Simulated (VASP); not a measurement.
# LiB9N9 in VASP: a series of runs

The runs below take LiB9N9 through single point, with PBE.

Program: VASP 6.6.1. These are calculated values, not measurements. Logs are shortened: lines on timing, memory, paths and dates and some standing lists are left out, and cuts for length are marked.

## Step 1: The cell of the first run

The cell holds a slab with vacuum, 19 atoms: a = 7.530 Å, b = 7.530 Å, c = 11.000 Å, α = 90.00°, β = 90.00°, γ = 120.00°.

## Step 2: Single point, PBE, collinear spin

File INCAR:

```
PREC = Accurate
ENCUT = 520
EDIFF = 1E-6
ISMEAR = 0
SIGMA = 0.02
LREAL = Auto
LASPH = True
NELM = 150
ALGO = Normal
ISIF = 2
LWAVE = False
LCHARG = False
ISPIN = 2
MAGMOM = 0 0 0 0 0 0 0 0 0 0 0 0 0 0 0 0 0 0 0.46
LORBIT = 11
GGA = PE
NBANDS = 56
```

File KPOINTS:

```
Automatic mesh
0
Gamma
  2 2 1
```

File POSCAR:

```
LiB9N9
1.0
    7.5300000000      0.0000000000      0.0000000000
   -3.7650000000      6.5211710000      0.0000000000
    0.0000000000      0.0000000000     11.0000000000
B N Li
9 9 1
Direct
   -0.0036344542     -0.0053902896      0.0811030000
   -0.0036899422      0.3279093586      0.0811779091
   -0.0036921589      0.6612568510      0.0812458182
    0.3297517649     -0.0053214369      0.0812810909
    0.3297565199      0.3279279136      0.0812555455
    0.3297706908      0.6613079154      0.0812812727
    0.6630512612     -0.0053715813      0.0812641818
    0.6630334853      0.3279458551      0.0811355455
    0.6630504875      0.6612749459      0.0811729091
    0.2186017438      0.1057277903      0.0812463636
    0.2185983751      0.4390541208      0.0813266364
    0.2185959706      0.7723908789      0.0813507273
    0.5519368200      0.1057310106      0.0812685455
    0.5519380859      0.4390620948      0.0812450000
    0.5519395723      0.7723954793      0.0812650000
    0.8852618250      0.1057236499      0.0812234545
    0.8852581020      0.4390585679      0.0812246364
    0.8852607425      0.7723913389      0.0812204545
    0.2333965672      0.6285349671      0.4440755455
```

Potentials or basis: VASP PAW PBE potentials, release 64 (B, N, Li_sv).

The run is started by

```bash
$ cat potpaw_PBE.64/B/POTCAR potpaw_PBE.64/N/POTCAR potpaw_PBE.64/Li_sv/POTCAR > POTCAR
$ mpirun -np 1 vasp_std > vasp.out
```

OUTCAR:

```text
PREC = Accurate
   ENCUT = 520
   EDIFF = 1E-6
   ISMEAR = 0
   LREAL = Auto
   LASPH = True
   NELM = 150
   ISIF = 2
   ISPIN = 2
   LORBIT = 11
   GGA = PE

 ion  position               nearest neighbor table
   1  0.996  0.995  0.081-  16 1.45  18 1.45  10 1.45
   2  0.996  0.328  0.081-  16 1.45  17 1.45  11 1.45
   3  0.996  0.661  0.081-  18 1.45  17 1.45  12 1.45
   4  0.330  0.995  0.081-  13 1.45  10 1.45  12 1.45
   5  0.330  0.328  0.081-  14 1.45  10 1.45  11 1.45
   6  0.330  0.661  0.081-  15 1.45  11 1.45  12 1.45
[... 10 lines left out ...]
  17  0.885  0.439  0.081-   3 1.45   2 1.45   8 1.45
  18  0.885  0.772  0.081-   3 1.45   9 1.45   1 1.45
  19  0.233  0.629  0.444-

  LATTYP: Found a hexagonal cell.
 ALAT       =     7.5300000000
 C/A-ratio  =     1.4608233732

  Lattice vectors:

 A1 = (   7.5300000000,   0.0000000000,   0.0000000000)
 A2 = (  -3.7650000000,   6.5211710000,   0.0000000000)
 A3 = (   0.0000000000,   0.0000000000,  11.0000000000)

Analysis of symmetry for initial positions (statically):
=====================================================================
 Subroutine PRICEL returns:
 Original cell was already a primitive cell.

 Routine SETGRP: Setting up the symmetry group for a
 hexagonal supercell.

 Subroutine GETGRP returns: Found  1 space group operations
 (whereof  1 operations were pure point group operations)
 out of a pool of 24 trial point group operations.

The static configuration has the point symmetry C_1 .

Analysis of symmetry for dynamics (positions and initial velocities):
=====================================================================
 Subroutine PRICEL returns:
 Original cell was already a primitive cell.

 Routine SETGRP: Setting up the symmetry group for a
 hexagonal supercell.

 Subroutine GETGRP returns: Found  1 space group operations
 (whereof  1 operations were pure point group operations)
 out of a pool of 24 trial point group operations.

The dynamic configuration has the point symmetry C_1 .

Analysis of structural, dynamic, and magnetic symmetry:
=====================================================================
 Subroutine PRICEL returns:
 Original cell was already a primitive cell.

 Routine SETGRP: Setting up the symmetry group for a
 hexagonal supercell.

 Subroutine GETGRP returns: Found  1 space group operations
 (whereof  1 operations were pure point group operations)
 out of a pool of 24 trial point group operations.

The overall configuration has the point symmetry C_1 .

 Subroutine INISYM returns: Found  1 space group operations
 (whereof  1 operations are pure point group operations),
 and found     1 'primitive' translations

----------------------------------------------------------------------------------------

                                     Primitive cell

  volume of cell :     540.1486

  direct lattice vectors                    reciprocal lattice vectors
     7.530000000  0.000000000  0.000000000     0.132802125  0.076673346  0.000000000
    -3.765000000  6.521171000  0.000000000     0.000000000  0.153346692  0.000000000
     0.000000000  0.000000000 11.000000000     0.000000000  0.000000000  0.090909091

  length of vectors
     7.530000000  7.529999748 11.000000000     0.153346687  0.153346692  0.090909091

  position of ions in fractional coordinates (direct lattice)
     0.996365546  0.994609710  0.081103000
     0.996310058  0.327909359  0.081177909
     0.996307841  0.661256851  0.081245818
     0.329751765  0.994678563  0.081281091
     0.329756520  0.327927914  0.081255545
     0.329770691  0.661307915  0.081281273
[... 11 lines left out ...]
     0.885260743  0.772391339  0.081220454
     0.233396567  0.628534967  0.444075545

  ion indices of the primitive-cell ions
   primitive index   ion index
                 1           1
                 2           2
                 3           3
                 4           4
                 5           5
[... 45 lines left out ...]
  0.000000  0.500000  0.000000      1.000000
  0.500000  0.500000  0.000000      1.000000
   k-points           NKPTS =      4   k-points in BZ     NKDIM =      4   number of bands    NBANDS=     56
   number of dos      NEDOS =    301   number of ions     NIONS =     19
   total plane-waves  NPLWV = 263424
   dimension x,y,z NGX =    56 NGY =   56 NGZ =   84
   dimension x,y,z NGXF=   112 NGYF=  112 NGZF=  168
   ions per type =               9   9   1
   NGX,Y,Z   is equivalent  to a cutoff of  12.36, 12.36, 12.70 a.u.
   NGXF,Y,Z  is equivalent  to a cutoff of  24.73, 24.73, 25.39 a.u.
 SYSTEM =  unknown system
   PREC   = accura    normal or accurate (medium, high low for compatibility)
   ISTART =      0    job   : 0-new  1-cont  2-samecut
   ICHARG =      2    charge: 1-file 2-atom 10-const
   ISPIN  =      2    spin polarized calculation?
   LNONCOLLINEAR =      F non collinear calculations
   LSORBIT =      F    spin-orbit coupling
   LASPH  =      T    aspherical Exc in radial PAW
   ENCUT  =  520.0 eV  38.22 Ry    6.18 a.u.  14.00 14.00 20.45*2*pi/ulx,y,z
   NELM   =    150;   NELMIN=  2; NELMDL= -5     # of ELM steps
   EDIFF  = 0.1E-05   stopping-criterion for ELM
   LREAL  =      T    real-space projection
   EDIFFG = 0.1E-04   stopping-criterion for IOM
   NSW    =      0    number of steps for IOM
   IBRION =     -1    ionic relax: 0-MD 1-quasi-New 2-CG
   NFREE  =      0    steps in history (QN), initial steepest desc. (CG)
   ISIF   =      2    stress and relaxation
   ISYM   =      2    0-nonsym 1-usesym 2-fastsym
   POTIM  = 0.5000    time-step for ionic-motion
   TEBEG  =    0.0;   TEEND  =   0.0 temperature during run
   PSTRESS=    0.0 pullay stress
   NELECT =      75.0000    total number of electrons
   NUPDOWN=      -1.0000    fix difference up-down
   EMIN   =  10.00;   EMAX   =-10.00  energy-range for DOS
   EFERMI =   0.00;   METHOD = LEGACY
   ISMEAR =     0;   SIGMA  =   0.02  broadening in eV -4-tet -1-fermi 0-gaus
   EFERMI_NEDOS =   21; number of points for ismear=-14 and -15
   IALGO  =     38    algorithm
   IMIX   =      4    mixing-type and parameters
     AMIX     =   0.40;   BMIX     =  1.00
     AMIX_MAG =   1.60;   BMIX_MAG =  1.00
  volume/ion in A,a.u.               =      28.43       191.85
  Fermi-wavevector in a.u.,A,eV,Ry     =   0.847730  1.601977  9.777772  0.718646
  Thomas-Fermi vector in A             =   1.963282
   LORBIT       =     11    0 simple, 1 ext, 2 COOP (PROOUT), +10 PAW based schemes
   GGA     = PE    functional components
   LHFCALC =     F    Hartree Fock is set to
   AEXX    =    0.0000 exact exchange contribution
   IVDW    =     0    specifies the selected vdW correction
   LEPSILON=     F    determine dielectric tensor
   LRPA    =     F    only Hartree local field effects (RPA)
 spin polarized calculation
 Gauss-broadening in eV      SIGMA  =   0.02
  energy-cutoff  :      520.00
  volume of cell :      540.15
 maximum number of plane-waves:     14526
   NGX = 29   NGY = 29   NGZ = 41

 number of electron      75.0000008 magnetization       1.0000014

 Free energy of the ion-electron system (eV)
  ---------------------------------------------------
  ext. energy  EPLUGINS =         0.00000000
  ---------------------------------------------------
  free energy    TOTEN  =      -158.74116986 eV

  energy without entropy =     -158.74116986  energy(sigma->0) =     -158.74116986

 E-fermi :  -0.3187     XC(G=0):  -4.3390

 val. band max:       -0.4409533814   @ k =   0.5000  -0.0000   0.0000
 cond. band min:       0.6458981718   @ k =   0.0000   0.0000   0.0000
 fundamental gap:      1.0868515532
 Fermi energy:        -0.3186874535

 spin component 1

 k-point     1 :       0.0000    0.0000    0.0000
  band No.  band energies     occupation
      1     -49.0579      1.00000
      2     -20.7782      1.00000
      3     -18.8515      1.00000
      4     -18.8494      1.00000
      5     -18.8491      1.00000
      6     -18.8442      1.00000
[... 197 lines left out ...]
     48       2.9242      0.00000
     49       3.3630      0.00000
 Fermi energy:        -0.3186874535

 spin component 2

 k-point     1 :       0.0000    0.0000    0.0000
  band No.  band energies     occupation
      1     -48.8340      1.00000
      2     -20.7766      1.00000
      3     -18.8485      1.00000
      4     -18.8473      1.00000
      5     -18.8467      1.00000
      6     -18.8432      1.00000
[... 197 lines left out ...]
     48       3.5623      0.00000
     49       3.7869      0.00000
 [bands above 49 left out]

------------------------ aborting loop because EDIFF is reached ----------------------------------------

  FORCE on cell =-STRESS in cart. coord.  units (eV):
  Direction    XX          YY          ZZ          XY          YZ          ZX
  --------------------------------------------------------------------------------------
  -------------------------------------------------------------------------------------
  Total        1.0771826      1.0755599     -0.3405811     -0.0000057      0.0005268     -0.0009060
  in kB        3.1951163      3.1903030     -1.0102245     -0.0000168      0.0015625     -0.0026874
  external PRESSURE =       1.7917316 kB  Pullay stress =       0.0000000 kB

 VOLUME and BASIS-vectors are now :
 -----------------------------------------------------------------------------
  energy-cutoff  :      520.00
  volume of cell :      540.15
      direct lattice vectors                 reciprocal lattice vectors
     7.530000000  0.000000000  0.000000000     0.132802125  0.076673346  0.000000000
    -3.765000000  6.521171000  0.000000000     0.000000000  0.153346692  0.000000000
     0.000000000  0.000000000 11.000000000     0.000000000  0.000000000  0.090909091

 POSITION                                       TOTAL-FORCE (eV/Angst)
 -----------------------------------------------------------------------------------
      3.75793      6.48602      0.89213         0.003453      0.003856      0.020007
      6.26764      2.13835      0.89296         0.006927     -0.002799      0.009769
      5.01257      4.31217      0.89370        -0.001602      0.002952     -0.001683
     -1.26193      6.48647      0.89409        -0.002719      0.005861     -0.003556
      1.24842      2.13847      0.89381        -0.002987     -0.005126     -0.001219
     -0.00665      4.31250      0.89409        -0.003308     -0.004814      0.005829
[... 11 lines left out ...]
      3.75796      5.03690      0.89342        -0.000261     -0.001389     -0.009273
     -0.60896      4.09878      4.88483         0.000914     -0.002320     -0.002863
 -----------------------------------------------------------------------------------
    total drift:                               -0.002493     -0.002842     -0.002489

  FREE ENERGIE OF THE ION-ELECTRON SYSTEM (eV)
  ---------------------------------------------------
  free  energy   TOTEN  =      -158.7411698606 eV

  energy  without entropy=     -158.7411698606  energy(sigma->0) =     -158.74116986

 total charge

# of ion       s       p       d       tot
------------------------------------------
    1        0.741   1.417   0.000   2.159
    2        0.741   1.417   0.000   2.159
    3        0.741   1.418   0.000   2.159
    4        0.741   1.418   0.000   2.159
    5        0.741   1.418   0.000   2.159
    6        0.741   1.418   0.000   2.159
[... 11 lines left out ...]
   18        1.224   2.790   0.000   4.014
   19        2.036   0.000   0.000   2.037
--------------------------------------------------
tot         19.725  37.861   0.000  57.586

 magnetization (x)

# of ion       s       p       d       tot
------------------------------------------
    1       -0.000  -0.000   0.000  -0.000
    2        0.000   0.000   0.000   0.000
    3        0.000   0.000   0.000   0.000
    4       -0.000   0.000   0.000   0.000
    5       -0.000   0.000   0.000   0.000
    6        0.000  -0.000   0.000   0.000
[... 11 lines left out ...]
   18        0.000   0.000   0.000   0.000
   19        0.056   0.000   0.000   0.056
--------------------------------------------------
tot          0.058   0.005   0.000   0.063
```

It took 16 min on 1 thread of Intel Xeon Platinum 8375C at 2.90GHz (Ice Lake), shared host; peak memory 0.81 GiB.

Results:

- Free energy: -158.7412 eV
- Largest force: 0.021 eV/Å
- Band gap on the k mesh: 1.09 eV (least direct gap 1.33 eV)
- Net moment: 1.00 μB per cell
- Site moments: B -0.00, +0.00 (each value once); N +0.00; Li +0.06 μB
- Valence electrons inside the program's atomic spheres: B 2.16; N 4.01; Li 2.04

Forces on the atoms (eV/Å):
```
B    0.003  0.004  0.020
B    0.007 -0.003  0.010
B   -0.002  0.003 -0.002
B   -0.003  0.006 -0.004
B   -0.003 -0.005 -0.001
B   -0.003 -0.005  0.006
B   -0.001  0.007 -0.003
B   -0.005 -0.003  0.015
B    0.004 -0.004  0.007
N    0.002  0.000 -0.004
N   -0.001  0.000 -0.006
N   -0.001  0.002 -0.002
N    0.001 -0.002 -0.001
N    0.001  0.001 -0.006
N    0.002  0.002 -0.003
N   -0.002  0.000 -0.009
N    0.001  0.001 -0.004
N    0.000 -0.001 -0.009
Li   0.001 -0.002 -0.003
```

Caveat: the k points lie up to 0.48 Å⁻¹ apart; the cutoff is under 1.25 times the usual one of these potentials, so pressure, stress and relaxed cells hold a basis-set (Pulay) error; there is no dipole correction, which matters where the two faces differ.

## Step 3: Single point, PBE, collinear spin

INCAR, as its differences from that of step 2:

```diff
@@ -2,3 +2,3 @@
 ENCUT = 520
-EDIFF = 1E-6
+EDIFF = 1E-7
 ISMEAR = 0
```

KPOINTS is that of step 2.

File POSCAR:

```
LiB9N9
1.0
    7.5300000000      0.0000000000      0.0000000000
   -3.7650000000      6.5211710000      0.0000000000
    0.0000000000      0.0000000000     11.0000000000
B N Li
9 9 1
Direct
   -0.0036359422     -0.0053807821      0.0811482727
   -0.0036514197      0.3279223931      0.0810827273
   -0.0037291168      0.6612344623      0.0812957273
    0.3297611441     -0.0052904609      0.0812982727
    0.3297438413      0.3279527557      0.0812553636
    0.3297739902      0.6612520972      0.0812642727
    0.6630626300     -0.0053743415      0.0812890909
    0.6630339142      0.3279591963      0.0811963636
    0.6630386898      0.6612643649      0.0810870909
    0.2186001050      0.1057300905      0.0812624545
    0.2186022580      0.4390565743      0.0812570909
    0.2185938032      0.7723862785      0.0814042727
    0.5519378263      0.1057311639      0.0812818182
    0.5519363855      0.4390634749      0.0812473636
    0.5519404759      0.7723940992      0.0812492727
    0.8852635309      0.1057233432      0.0812207273
    0.8852588577      0.4390579545      0.0812266364
    0.8852581481      0.7723922590      0.0812212727
    0.2333964361      0.7396459930      0.4440755455
```

Potentials or basis: VASP PAW PBE potentials, release 64 (B, N, Li_sv).

The run is started by

```bash
$ cat potpaw_PBE.64/B/POTCAR potpaw_PBE.64/N/POTCAR potpaw_PBE.64/Li_sv/POTCAR > POTCAR
$ mpirun -np 1 vasp_std > vasp.out
```

OUTCAR:

```text
PREC = Accurate
   ENCUT = 520
   EDIFF = 1E-7
   ISMEAR = 0
   LREAL = Auto
   LASPH = True
   NELM = 150
   ISIF = 2
   ISPIN = 2
   LORBIT = 11
   GGA = PE

 ion  position               nearest neighbor table
   1  0.996  0.995  0.081-  16 1.45  18 1.45  10 1.45
   2  0.996  0.328  0.081-  16 1.45  17 1.45  11 1.45
   3  0.996  0.661  0.081-  18 1.45  17 1.45  12 1.45
   4  0.330  0.995  0.081-  13 1.45  10 1.45  12 1.45
   5  0.330  0.328  0.081-  14 1.45  10 1.45  11 1.45
   6  0.330  0.661  0.081-  15 1.45  11 1.45  12 1.45
[... 10 lines left out ...]
  17  0.885  0.439  0.081-   3 1.45   8 1.45   2 1.45
  18  0.885  0.772  0.081-   3 1.45   9 1.45   1 1.45
  19  0.233  0.740  0.444-

[... 663 lines left out ...]
      5.01237      4.31202      0.89425         0.000299      0.000626     -0.008692
     -1.26198      6.48667      0.89428        -0.001044      0.004014     -0.003891
      1.24823      2.13864      0.89381        -0.002743     -0.002365     -0.000801
     -0.00642      4.31214      0.89391        -0.002002     -0.005437      0.001893
[... 11 lines left out ...]
      3.75794      5.03690      0.89343         0.000368     -0.001012     -0.007543
     -1.02729      4.82336      4.88483        -0.000676     -0.000937     -0.000229
 -----------------------------------------------------------------------------------
    total drift:                               -0.003282     -0.001641      0.001054

  FREE ENERGIE OF THE ION-ELECTRON SYSTEM (eV)
  ---------------------------------------------------
  free  energy   TOTEN  =      -158.7410849711 eV

  energy  without entropy=     -158.7410849711  energy(sigma->0) =     -158.74108497

 total charge

# of ion       s       p       d       tot
------------------------------------------
    1        0.741   1.417   0.000   2.159
    2        0.741   1.417   0.000   2.159
    3        0.741   1.418   0.000   2.159
    4        0.741   1.418   0.000   2.159
    5        0.741   1.418   0.000   2.159
    6        0.741   1.418   0.000   2.159
[... 11 lines left out ...]
   18        1.224   2.790   0.000   4.014
   19        2.036   0.000   0.000   2.036
--------------------------------------------------
tot         19.725  37.861   0.000  57.586

 magnetization (x)

# of ion       s       p       d       tot
------------------------------------------
    1       -0.000  -0.000   0.000  -0.000
    2       -0.000   0.000   0.000   0.000
    3        0.000   0.000   0.000   0.000
    4        0.000   0.000   0.000   0.000
    5       -0.000   0.000   0.000   0.000
    6        0.000   0.000   0.000   0.000
[... 11 lines left out ...]
   18        0.000   0.000   0.000   0.000
   19        0.056   0.000   0.000   0.056
--------------------------------------------------
tot          0.058   0.005   0.000   0.063
```

stdout:

```text
POSCAR found type information on POSCAR B N Li
 POSCAR found :  3 types and      19 ions
 scaLAPACK will be used
 LDA part: xc-table for (Slater+PW92), standard interpolation
 POSCAR, INCAR and KPOINTS ok, starting setup
 FFT: planning ... GRIDC
 FFT: planning ... GRID_SOFT
 FFT: planning ... GRID
 WAVECAR not read
 entering main loop
```

Wall time 15 min (1 thread of Intel Xeon Platinum 8375C at 2.90GHz (Ice Lake), shared host); peak memory 0.82 GiB.

Results:

```
Free energy                                           : -158.7411 eV
Largest force                                         : 0.024 eV/Å
Band gap on the k mesh                                : 1.08 eV (least direct gap 1.32 eV)
Net moment                                            : 1.00 μB per cell
Site moments                                          : B -0.00, +0.00 (each value once); N +0.00; Li +0.06 μB
Valence electrons inside the program's atomic spheres : B 2.16; N 4.01; Li 2.04
```

Forces in eV/Å, atoms in the order of the input:
```
B    0.002  0.003  0.013
B    0.005  0.000  0.023
B    0.000  0.001 -0.009
B   -0.001  0.004 -0.004
B   -0.003 -0.002 -0.001
B   -0.002 -0.005  0.002
B   -0.001  0.004 -0.007
B   -0.003 -0.001  0.007
B    0.002 -0.003  0.020
N    0.002 -0.001 -0.002
N   -0.001  0.000 -0.009
N    0.000  0.002  0.000
N    0.000 -0.001  0.003
N    0.001  0.000 -0.008
N    0.000  0.001 -0.004
N   -0.001  0.001 -0.011
N    0.000  0.000 -0.005
N    0.000 -0.001 -0.008
Li  -0.001 -0.001  0.000
```

Caveat: the k points lie up to 0.48 Å⁻¹ apart; the cutoff is under 1.25 times the usual one of these potentials, so pressure, stress and relaxed cells hold a basis-set (Pulay) error; there is no dipole correction, which matters where the two faces differ.
